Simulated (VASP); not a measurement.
Input:

```
CdGa2Se4
1.0
   -2.85645     2.85645     5.33936
    2.85645    -2.85645     5.33936
    2.85645     2.85645    -5.33936
Cd Ga Se
1 2 4
Direct
  0.00000   0.00000   0.00000
  0.25000   0.75000   0.50000
  0.50000   0.50000   0.00000
  0.86512   0.40043   0.98967
  0.59957   0.58924   0.46469
  0.41076   0.87545   0.01033
  0.12455   0.13488   0.53531
```

These are PBEsol GGA, VASP's PBE PAW potentials (set 64) (plane waves; VASP) values and carry that method's errors. Settings: 300 eV cut-off, 3×3×3 Γ-centred mesh, Gaussian smearing of 0.010 eV, potentials Cd Ga_d Se.

At this cut-off the stress carries a Pulay error, which pulls relaxed volumes low.

Task: Give the stress tensor in GPa (positive for a compressed cell).

Result: 
```
2.27  0.00  0.00
0.00  2.27  0.00
0.00  0.00  2.03
```
The pressure is its mean diagonal, 2.19 GPa.

The structure comes from a computed database's CdGa2Se4 entry (I-4); how it stands against other phases isn't given here. The cell was not relaxed at this level. The k-mesh is coarse (spacing up to 0.52 per Å, 2π included), so the numbers may not be converged in it.
